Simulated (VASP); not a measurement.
Computed with LDA (Ceperley-Alder, Perdew-Zunger), VASP's LDA PAW potentials (set 64) (plane waves; VASP).

The input files of a VASP run:

### KPOINTS
```
Automatic mesh
0
Gamma
8 8 8
0 0 0
```

**POSCAR**
```
PbSe
1.0
  0.0000000000   3.0214709617   3.0214709617
  3.0214709617   0.0000000000   3.0214709617
  3.0214709617   3.0214709617   0.0000000000
Pb Se
1 1
Direct
  0.0000000000   0.0000000000   0.0000000000
  0.5000000000   0.5000000000   0.5000000000
```

INCAR:
```
SYSTEM  =  PbSe
PREC  =  Accurate; ENCUT  =  500; LREAL  =  F
LASPH  =  T
EDIFF  =  1E-6; NELM  =  100; ALGO  =  Normal
LMAXMIX  =  4
ISMEAR  =  0; SIGMA  =  0.05
IBRION  =  2; NSW  =  40; ISIF  =  3
EDIFFG  =  -0.02; PSTRESS  =  50
LWAVE  =  F; LCHARG  =  F
```

POTCAR, in this order: Pb_d Se (LDA.64 set). Program: vasp_std.

Energy and stress use the plane-wave basis of the starting cell. Unless said otherwise, spin-orbit coupling is left out, though it shifts the bands of the heavy elements here.

**Question.** What does the run give for the energy per atom (σ→0), volume per atom, band gap (on the k-mesh)?

**Answer.** 
The energy per atom (σ→0) is -4.701 eV/atom. The band gap (on the k-mesh) is 0.26 eV and the volume per atom comes out as 25.62 Å^3/atom.

**OSZICAR**
```
...
DAV:   2    -0.947696758828E+01    0.43119E+00   -0.92067E-01   998   0.187E+01    0.142E+00
DAV:   3    -0.940164496317E+01    0.75323E-01   -0.33564E-01  1010   0.108E+01    0.223E-01
DAV:   4    -0.940189778042E+01   -0.25282E-03   -0.80870E-03   836   0.116E+00    0.858E-02
DAV:   5    -0.940185260993E+01    0.45170E-04   -0.10205E-03  1034   0.530E-01    0.309E-02
DAV:   6    -0.940183182684E+01    0.20783E-04   -0.58790E-05   848   0.807E-02    0.115E-02
DAV:   7    -0.940182973040E+01    0.20964E-05   -0.74995E-06  1030   0.458E-02    0.329E-03
DAV:   8    -0.940182976502E+01   -0.34619E-07   -0.32976E-07   412   0.975E-03
   3 F= -.78024822E+01 E0= -.78024820E+01  d E =-.656409E-01
```

The compound is PbSe in the rock salt structure. This run relaxes it under an external pressure of 5 GPa. Symmetry was kept, so distortions that lower it aren't found.
